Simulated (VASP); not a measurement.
# Mo(100): what the settings do to the work function, part 4 of 5

How far does the level below the vacuum of Mo(100) depend on the numerical settings, and how far on the functional?

VASP 6.6.1, plane waves and PAW; the level of theory is named at each step.

So far, highest filled level below the vacuum (eV): step 2 (the base run) 3.95; step 3 (another mesh, mesh points along a 3, k-mesh 3×3×1) 4.54; step 11 (a lower cutoff, ENCUT 210) 3.94.

## (12) A lower cutoff, ENCUT 280

Level of this step: PBE; plane waves and PAW (Mo) (VASP).

The input, INCAR:

```
SYSTEM = Mo
PREC = Normal
ENCUT = 280
EDIFF = 1E-06
NELM = 120
ISMEAR = 1
SIGMA = 0.1
LREAL = .FALSE.
ALGO = Normal
GGA = PE
NBANDS = 28
LORBIT = 11
LWAVE = .FALSE.
LCHARG = .FALSE.
KPAR = 4
IDIPOL = 3
LDIPOL = .TRUE.
DIPOL = 0.5 0.5 0.5
LVHAR = .TRUE.
LVACPOTAV = .TRUE.
```

The input, POSCAR:

```
Mo
1.0
    3.1500000000      0.0000000000      0.0000000000
    0.0000000000      3.1500000000      0.0000000000
    0.0000000000      0.0000000000     27.4500000000
Mo
7
Direct
    0.0000000000      0.0000000000      0.3278688525
    0.5000000000      0.5000000000      0.3852459016
    0.0000000000      0.0000000000      0.4426229508
    0.5000000000      0.5000000000      0.5000000000
    0.0000000000      0.0000000000      0.5573770492
    0.5000000000      0.5000000000      0.6147540984
    0.0000000000      0.0000000000      0.6721311475
```

The input, KPOINTS:

```
Automatic mesh
0
Gamma
8 8 1
0 0 0
```

Potentials, in the order of the species: Mo (PBE family, release 64).

Command:

```
> mpirun -np 4 vasp_std
```

Output:

```text
[... set-up lines as in an earlier step ...]
 entering main loop
       N       E                     dE             d eps       ncg     rms          rms(c)
DAV:   1     0.152270063995E+03    0.15227E+03   -0.11859E+04   840   0.732E+02
DAV:   2    -0.594505694233E+02   -0.21172E+03   -0.20258E+03  1156   0.192E+02
DAV:   3    -0.781110329215E+02   -0.18660E+02   -0.17975E+02  1172   0.568E+01
DAV:   4    -0.794187410456E+02   -0.13077E+01   -0.12688E+01  1400   0.134E+01
[...]
DAV:  29    -0.722580754048E+02   -0.39428E-05   -0.35115E-07   636   0.226E-03    0.814E-04
DAV:  30    -0.722580764330E+02   -0.10282E-05   -0.11255E-07   620   0.149E-03    0.303E-04
DAV:  31    -0.722580765803E+02   -0.14730E-06   -0.20913E-08   584   0.606E-04
 [... a notice as in an earlier step ...]

   1 F= -.72258077E+02 E0= -.72258698E+02  d E =0.186288E-02
```

Wall time 21 s (4 MPI ranks of AMD EPYC 7R43, shared host); peak memory 0.57 GiB; 82 s of CPU time.

Parts of OUTCAR (step 12):

```text
  Total       -8.0763995     -8.0763995     -6.4656014      0.0000000     -0.0000000      0.0000000
  in kB      -47.5078001    -47.5078001    -38.0326032      0.0000000     -0.0000000      0.0000000
  external PRESSURE =     -44.3494011 kB  Pullay stress =       0.0000000 kB

 POSITION                                       TOTAL-FORCE (eV/Angst)
 -----------------------------------------------------------------------------------
      0.00000      0.00000      9.00000         0.000000     -0.000000      1.645485
      1.57500      1.57500     10.57500        -0.000000      0.000000     -1.374973
      0.00000      0.00000     12.15000         0.000000     -0.000000     -0.213410
      1.57500      1.57500     13.72500         0.000000     -0.000000     -0.000000
      0.00000      0.00000     15.30000         0.000000     -0.000000      0.213410
      1.57500      1.57500     16.87500         0.000000      0.000000      1.374973
      0.00000      0.00000     18.45000         0.000000     -0.000000     -1.645485
 -----------------------------------------------------------------------------------
    total drift:                                0.000000      0.000000      0.000000

  FREE ENERGIE OF THE ION-ELECTRON SYSTEM (eV)
  ---------------------------------------------------
  free  energy   TOTEN  =       -72.2580765803 eV

  energy  without entropy=      -72.2599394605  energy(sigma->0) =      -72.25869754

[... 1 part as in an earlier step ...]

[... 2 further parts left out ...]
[key lines of the parts left out:]
E-fermi :   0.3821
```

This step gave:

```
electronic cycles                          : 31
free energy (TOTEN)                        : -72.2581 eV
energy at zero smearing                    : -72.2587 eV
Fermi energy                               : 0.3821 eV
vacuum levels                              : 4.327, 4.327 eV
work functions of the upper and lower face : 3.945, 3.945 eV
highest filled level below the vacuum      : 3.945 eV
```

Against the base run its depth below the vacuum changes by -0.00 eV and the energy by +3.5 meV an atom.

## (13) Another smearing width, SIGMA 0.02

The width trades sharpness at the Fermi level against the mesh needed.

INCAR: that of step 12 with these lines changed.

```diff
@@ -2,3 +2,3 @@
 PREC = Normal
-ENCUT = 280
+ENCUT = 350
 EDIFF = 1E-06
@@ -6,3 +6,3 @@
 ISMEAR = 1
-SIGMA = 0.1
+SIGMA = 0.02
 LREAL = .FALSE.
```

POSCAR is that of step 12.

KPOINTS is that of step 12.

Command:

```
> mpirun -np 4 vasp_std
```

Output:

```text
[... set-up lines as in an earlier step ...]
 entering main loop
       N       E                     dE             d eps       ncg     rms          rms(c)
DAV:   1     0.172242499015E+03    0.17224E+03   -0.13335E+04   840   0.877E+02
DAV:   2    -0.565979650618E+02   -0.22884E+03   -0.21677E+03  1116   0.216E+02
DAV:   3    -0.778395705610E+02   -0.21242E+02   -0.20478E+02  1176   0.621E+01
DAV:   4    -0.793942224350E+02   -0.15547E+01   -0.15028E+01  1408   0.152E+01
[...]
DAV:  28    -0.722841598310E+02   -0.60936E-05   -0.11917E-06   800   0.462E-03    0.183E-03
DAV:  29    -0.722841621635E+02   -0.23325E-05   -0.30945E-07   612   0.348E-03    0.128E-03
DAV:  30    -0.722841626277E+02   -0.46418E-06   -0.66222E-08   600   0.153E-03
 [... a notice as in an earlier step ...]

   1 F= -.72284163E+02 E0= -.72284102E+02  d E =-.181133E-03
```

It took 27 s on 4 MPI ranks; peak memory 0.66 GiB.

From OUTCAR (step 13):

```text
  Total       -7.9577128     -7.9577128     -6.4259284      0.0000000      0.0000000      0.0000000
  in kB      -46.8096493    -46.8096493    -37.7992350      0.0000000      0.0000000      0.0000000
  external PRESSURE =     -43.8061779 kB  Pullay stress =       0.0000000 kB

 POSITION                                       TOTAL-FORCE (eV/Angst)
 -----------------------------------------------------------------------------------
      0.00000      0.00000      9.00000        -0.000000      0.000000      1.627239
      1.57500      1.57500     10.57500        -0.000000     -0.000000     -1.371139
      0.00000      0.00000     12.15000        -0.000000      0.000000     -0.212877
      1.57500      1.57500     13.72500        -0.000000      0.000000      0.000000
      0.00000      0.00000     15.30000         0.000000      0.000000      0.212877
      1.57500      1.57500     16.87500         0.000000     -0.000000      1.371139
      0.00000      0.00000     18.45000        -0.000000      0.000000     -1.627239
 -----------------------------------------------------------------------------------
    total drift:                                0.000000      0.000000      0.000000

  FREE ENERGIE OF THE ION-ELECTRON SYSTEM (eV)
  ---------------------------------------------------
  free  energy   TOTEN  =       -72.2841626277 eV

  energy  without entropy=      -72.2839814949  energy(sigma->0) =      -72.28410225

[... 2 parts as in an earlier step ...]

[... 1 further part left out ...]
[key lines of the parts left out:]
E-fermi :   0.3851
```

This step gave:

```yaml
electronic_cycles: 30
free_energy_toten: -72.2842 eV
energy_at_zero_smearing: -72.2841 eV
fermi_energy: 0.3851 eV
vacuum_levels: 4.322, 4.322 eV
work_functions_of_the_upper_and_lower_face: 3.937, 3.937 eV
highest_filled_level_below_the_vacuum: 3.937 eV
```

Against the base run its depth below the vacuum changes by -0.01 eV and the energy by -0.1 meV an atom.

## (14) Another smearing width, SIGMA 0.4

INCAR: that of step 13 with these lines changed.

```diff
@@ -6,3 +6,3 @@
 ISMEAR = 1
-SIGMA = 0.02
+SIGMA = 0.4
 LREAL = .FALSE.
```

POSCAR is that of step 13.

KPOINTS is that of step 13.

Command:

```
> mpirun -np 4 vasp_std
```

Output:

```text
[... set-up lines as in an earlier step ...]
 entering main loop
       N       E                     dE             d eps       ncg     rms          rms(c)
DAV:   1     0.172249570451E+03    0.17225E+03   -0.13335E+04   840   0.877E+02
DAV:   2    -0.566086132256E+02   -0.22886E+03   -0.21684E+03  1116   0.216E+02
DAV:   3    -0.778670336777E+02   -0.21258E+02   -0.20471E+02  1176   0.620E+01
DAV:   4    -0.794210285544E+02   -0.15540E+01   -0.14939E+01  1408   0.152E+01
[...]
DAV:  28    -0.722772890116E+02   -0.52187E-05    0.17936E-06   664   0.265E-03    0.890E-04
DAV:  29    -0.722772908067E+02   -0.17951E-05    0.15667E-06   628   0.133E-03    0.537E-04
DAV:  30    -0.722772916708E+02   -0.86414E-06    0.11002E-06   636   0.127E-03
 [... a notice as in an earlier step ...]

   1 F= -.72277292E+02 E0= -.72283858E+02  d E =0.196978E-01
```

Wall time 26 s (4 MPI ranks); peak memory 0.65 GiB.

Parts of OUTCAR (step 14):

```text
  Total       -8.0123752     -8.0123752     -6.1804831      0.0000000      0.0000000      0.0000000
  in kB      -47.1311897    -47.1311897    -36.3554519      0.0000000      0.0000000      0.0000000
  external PRESSURE =     -43.5392771 kB  Pullay stress =       0.0000000 kB

 POSITION                                       TOTAL-FORCE (eV/Angst)
 -----------------------------------------------------------------------------------
      0.00000      0.00000      9.00000        -0.000000     -0.000000      1.574878
      1.57500      1.57500     10.57500        -0.000000     -0.000000     -1.337536
      0.00000      0.00000     12.15000         0.000000      0.000000     -0.199711
      1.57500      1.57500     13.72500        -0.000000      0.000000      0.000000
      0.00000      0.00000     15.30000        -0.000000      0.000000      0.199711
      1.57500      1.57500     16.87500        -0.000000     -0.000000      1.337536
      0.00000      0.00000     18.45000         0.000000      0.000000     -1.574878
 -----------------------------------------------------------------------------------
    total drift:                                0.000000      0.000000      0.000000

  FREE ENERGIE OF THE ION-ELECTRON SYSTEM (eV)
  ---------------------------------------------------
  free  energy   TOTEN  =       -72.2772916708 eV

  energy  without entropy=      -72.2969895082  energy(sigma->0) =      -72.28385762

[... 2 parts as in an earlier step ...]

[... 1 further part left out ...]
[key lines of the parts left out:]
E-fermi :   0.3903
```

Numbers from this step:

```
free energy (TOTEN)                        : -72.2773 eV
energy at zero smearing                    : -72.2839 eV
Fermi energy                               : 0.3903 eV
vacuum levels                              : 4.366, 4.366 eV
work functions of the upper and lower face : 3.976, 3.976 eV
highest filled level below the vacuum      : 3.976 eV
```

Against the base run its depth below the vacuum changes by +0.03 eV and the energy by -0.1 meV an atom.

## (15) Another level, functional LDA, disp none

This step: LDA; plane waves and PAW (Mo) (VASP 6.6.1).

Beside the numerical settings stands the choice of exchange and correlation.

INCAR: that of step 14 with these lines changed.

```diff
@@ -6,6 +6,6 @@
 ISMEAR = 1
-SIGMA = 0.4
+SIGMA = 0.1
 LREAL = .FALSE.
 ALGO = Normal
-GGA = PE
+GGA = CA
 NBANDS = 28
```

POSCAR is that of step 14.

KPOINTS is that of step 14.

Command:

```
> mpirun -np 4 vasp_std
```

Output:

```text
[banner, memory and clock lines left out]
running    4 mpi-ranks, on    1 nodes
 distrk:  each k-point on    1 cores,    4 groups
 distr:  one band on    1 cores,    1 groups

 POSCAR found type information on POSCAR Mo
 POSCAR found :  1 types and       7 ions
|                                                                             |
|               ----> ADVICE to this user running VASP <----                  |
|                                                                             |
|     You enforced a specific xc type in the INCAR file but a different       |
|     [... a line on the potential file left out ...]
|     I HOPE YOU KNOW WHAT YOU ARE DOING!                                     |
|                                                                             |

 LDA part: xc-table for (Slater(with rela. corr.)+CA(PZ))
 , standard interpolation
 POSCAR, INCAR and KPOINTS ok, starting setup
 FFT: planning ... GRIDC
 FFT: planning ... GRID_SOFT
 FFT: planning ... GRID
 WAVECAR not read
 entering main loop
       N       E                     dE             d eps       ncg     rms          rms(c)
DAV:   1     0.164805888597E+03    0.16481E+03   -0.13352E+04   840   0.878E+02
DAV:   2    -0.648621363278E+02   -0.22967E+03   -0.21759E+03  1100   0.217E+02
DAV:   3    -0.870535198490E+02   -0.22191E+02   -0.21380E+02  1192   0.635E+01
DAV:   4    -0.884574073879E+02   -0.14039E+01   -0.13463E+01  1368   0.147E+01
DAV:   5    -0.885197776634E+02   -0.62370E-01   -0.60965E-01  1312   0.288E+00    0.367E+01
DAV:   6    -0.101485035852E+03   -0.12965E+02   -0.18537E+02  1468   0.418E+01    0.298E+01
DAV:   7    -0.102654664008E+03   -0.11696E+01   -0.52536E+02  1456   0.812E+01    0.245E+01
DAV:   8    -0.840330356117E+02    0.18622E+02   -0.17202E+02  1420   0.497E+01    0.136E+01
DAV:   9    -0.809482329734E+02    0.30848E+01   -0.26584E+01  1388   0.239E+01    0.623E+00
DAV:  10    -0.807858691590E+02    0.16236E+00   -0.31183E+00  1376   0.736E+00    0.459E+00
DAV:  11    -0.807807385052E+02    0.51307E-02   -0.30696E-01  1320   0.231E+00    0.450E+00
DAV:  12    -0.806308536236E+02    0.14988E+00   -0.29504E-01  1204   0.219E+00    0.407E+00
DAV:  13    -0.804642687446E+02    0.16658E+00   -0.25507E-01  1232   0.200E+00    0.313E+00
DAV:  14    -0.803628357465E+02    0.10143E+00   -0.44078E-01  1320   0.238E+00    0.152E+00
DAV:  15    -0.803303244231E+02    0.32511E-01   -0.78588E-02  1316   0.101E+00    0.768E-01
DAV:  16    -0.803210625030E+02    0.92619E-02   -0.27028E-02  1408   0.678E-01    0.335E-01
DAV:  17    -0.803179366097E+02    0.31259E-02   -0.15625E-02  1236   0.491E-01    0.161E-01
DAV:  18    -0.803183080959E+02   -0.37149E-03   -0.12048E-03  1176   0.196E-01    0.145E-01
DAV:  19    -0.803186740462E+02   -0.36595E-03   -0.39047E-03  1348   0.232E-01    0.864E-02
DAV:  20    -0.803188667597E+02   -0.19271E-03   -0.67539E-04  1332   0.107E-01    0.436E-02
DAV:  21    -0.803190598464E+02   -0.19309E-03   -0.12404E-04  1028   0.376E-02    0.262E-02
DAV:  22    -0.803192165726E+02   -0.15673E-03   -0.95514E-05  1224   0.332E-02    0.961E-03
DAV:  23    -0.803192465422E+02   -0.29970E-04   -0.27340E-05  1396   0.238E-02    0.101E-02
DAV:  24    -0.803192792187E+02   -0.32676E-04   -0.12072E-05  1016   0.142E-02    0.458E-03
DAV:  25    -0.803192909645E+02   -0.11746E-04   -0.77311E-06  1140   0.102E-02    0.529E-03
DAV:  26    -0.803192937473E+02   -0.27828E-05   -0.16695E-06   704   0.668E-03    0.319E-03
DAV:  27    -0.803192991352E+02   -0.53879E-05   -0.22372E-06   860   0.538E-03    0.162E-03
DAV:  28    -0.803193018223E+02   -0.26871E-05   -0.56619E-07   640   0.344E-03    0.162E-03
DAV:  29    -0.803193036742E+02   -0.18519E-05   -0.21118E-07   604   0.223E-03    0.155E-03
DAV:  30    -0.803193056904E+02   -0.20161E-05   -0.34954E-07   640   0.236E-03    0.581E-04
DAV:  31    -0.803193060786E+02   -0.38821E-06   -0.63347E-08   596   0.135E-03
 [... a notice as in an earlier step ...]

   1 F= -.80319306E+02 E0= -.80319728E+02  d E =0.126491E-02
```

The job ended after 28 s (4 MPI ranks; peak memory 0.56 GiB; 1.8 min of CPU time).

Parts of OUTCAR (step 15):

```text
   NELECT =      42.0000    total number of electrons

 E-fermi :   0.0840

 k-point     1 :       0.0000    0.0000    0.0000
  band No.  band energies     occupation
    ...
     20      -0.4417      2.00000
     21       0.0244      1.83706
     22       0.0244      1.83706
     23       0.0585      1.41637
     24       0.0621      1.36060
     25       0.4436     -0.00000
     26       0.5050     -0.00000
     27       1.0340     -0.00000
     28       1.0340     -0.00000

  Total      -15.2304195    -15.2304195    -12.6382428      0.0000000      0.0000000      0.0000000
  in kB      -89.5898875    -89.5898875    -74.3419281      0.0000000      0.0000000      0.0000000
  external PRESSURE =     -84.5072344 kB  Pullay stress =       0.0000000 kB

 POSITION                                       TOTAL-FORCE (eV/Angst)
 -----------------------------------------------------------------------------------
      0.00000      0.00000      9.00000         0.000000     -0.000000      2.266546
      1.57500      1.57500     10.57500        -0.000000     -0.000000     -1.325902
      0.00000      0.00000     12.15000         0.000000      0.000000     -0.215018
      1.57500      1.57500     13.72500         0.000000     -0.000000      0.000000
      0.00000      0.00000     15.30000         0.000000      0.000000      0.215018
      1.57500      1.57500     16.87500        -0.000000      0.000000      1.325902
      0.00000      0.00000     18.45000         0.000000     -0.000000     -2.266546
 -----------------------------------------------------------------------------------
    total drift:                                0.000000      0.000000      0.000000

  FREE ENERGIE OF THE ION-ELECTRON SYSTEM (eV)
  ---------------------------------------------------
  free  energy   TOTEN  =       -80.3193060786 eV

  energy  without entropy=      -80.3205709858  energy(sigma->0) =      -80.31972771

 vacuum level on the upper side and lower side of the slab         4.376         4.376

[... 9 parts as in an earlier step ...]

[... 9 further parts left out ...]
```

The PAW data sets were made with PBE, though LDA sets exist; this is a small mismatch.

Numbers from this step:

```yaml
electronic_cycles: 31
free_energy_toten: -80.3193 eV
energy_at_zero_smearing: -80.3197 eV
fermi_energy: 0.084 eV
vacuum_levels: 4.376, 4.376 eV
work_functions_of_the_upper_and_lower_face: 4.292, 4.292 eV
highest_filled_level_below_the_vacuum: 4.292 eV
```

Force by atom:

| atom | x (eV/Å) | y (eV/Å) | z (eV/Å) | size |
| --- | --- | --- | --- | --- |
| Mo1 | 0.00 | 0.00 | 2.27 | 2.27 |
| Mo2 | 0.00 | 0.00 | -1.33 | 1.33 |
| Mo3 | 0.00 | 0.00 | -0.22 | 0.22 |
| Mo4 | 0.00 | 0.00 | 0.00 | 0.00 |
| Mo5 | 0.00 | 0.00 | 0.22 | 0.22 |
| Mo6 | 0.00 | 0.00 | 1.33 | 1.33 |
| Mo7 | 0.00 | 0.00 | -2.27 | 2.27 |

Against the base run its depth below the vacuum changes by +0.35 eV.

## (16) Another level, functional PBEsol, disp none

This step: PBEsol; plane waves and PAW (Mo) (VASP 6.6.1).

INCAR: that of step 15 with these lines changed.

```diff
@@ -9,3 +9,3 @@
 ALGO = Normal
-GGA = CA
+GGA = PS
 NBANDS = 28
```

POSCAR is that of step 15.

KPOINTS is that of step 15.

Command:

```
> mpirun -np 4 vasp_std
```

Output:

```text
[banner, memory and clock lines left out]
running    4 mpi-ranks, on    1 nodes
[...]
[... a notice as in an earlier step ...]

 LDA part: xc-table for (Slater+PW92), standard interpolation
 POSCAR, INCAR and KPOINTS ok, starting setup
[...]
entering main loop
       N       E                     dE             d eps       ncg     rms          rms(c)
DAV:   1     0.167147004940E+03    0.16715E+03   -0.13347E+04   840   0.877E+02
DAV:   2    -0.619601730077E+02   -0.22911E+03   -0.21701E+03  1100   0.217E+02
DAV:   3    -0.841452786437E+02   -0.22185E+02   -0.21375E+02  1192   0.632E+01
DAV:   4    -0.855231511624E+02   -0.13779E+01   -0.13217E+01  1384   0.145E+01
[...]
DAV:  23    -0.776397642963E+02   -0.38208E-04   -0.13965E-05  1116   0.169E-02    0.105E-02
DAV:  24    -0.776397974885E+02   -0.33192E-04   -0.12839E-05  1072   0.110E-02    0.348E-03
DAV:  25    -0.776397981832E+02   -0.69466E-06   -0.17843E-06   880   0.506E-03
 [... a notice as in an earlier step ...]

   1 F= -.77639798E+02 E0= -.77640478E+02  d E =0.204059E-02
```

Wall time 27 s (4 MPI ranks); peak memory 0.62 GiB; 1.7 min of CPU time.

From OUTCAR (step 16):

```text
  Total      -12.9935946    -12.9935946    -10.7477004      0.0000000      0.0000000     -0.0000000
  in kB      -76.4322139    -76.4322139    -63.2211918      0.0000000      0.0000000     -0.0000000
  external PRESSURE =     -72.0285399 kB  Pullay stress =       0.0000000 kB

 POSITION                                       TOTAL-FORCE (eV/Angst)
 -----------------------------------------------------------------------------------
      0.00000      0.00000      9.00000        -0.000000      0.000000      2.066021
      1.57500      1.57500     10.57500         0.000000     -0.000000     -1.337510
      0.00000      0.00000     12.15000         0.000000      0.000000     -0.208739
      1.57500      1.57500     13.72500        -0.000000      0.000000      0.000000
      0.00000      0.00000     15.30000        -0.000000      0.000000      0.208739
      1.57500      1.57500     16.87500        -0.000000     -0.000000      1.337510
      0.00000      0.00000     18.45000        -0.000000      0.000000     -2.066021
 -----------------------------------------------------------------------------------
    total drift:                                0.000000      0.000000      0.000000

  FREE ENERGIE OF THE ION-ELECTRON SYSTEM (eV)
  ---------------------------------------------------
  free  energy   TOTEN  =       -77.6397981832 eV

  energy  without entropy=      -77.6418387746  energy(sigma->0) =      -77.64047838

[... 2 parts as in an earlier step ...]

[... 1 further part left out ...]
[key lines of the parts left out:]
E-fermi :   0.2677
```

The PAW data sets were made with PBE, which is usual practice but a small mismatch for other functionals.

Against the base run its depth below the vacuum changes by +0.10 eV.

(Continued in part 5 of 5.)

[Lines on the potential files, build, host, timing and source positions are cut from VASP's logs without a mark.]

[Logs are printed without paths, hosts, clocks, repeated set-up lines and the standing remarks that a program may print on its own settings, such as how far it seeks lower states.]

[Hosts, paths, dates, database ids (printed as entryN), source tags and the programs' standing remarks are cut or masked in the printed files.]

[Runs that stopped without an error message from VASP are left out.]

[In band tables of VASP the shares of atoms and orbitals are scaled to a sum of 1 inside the atoms' spheres.]
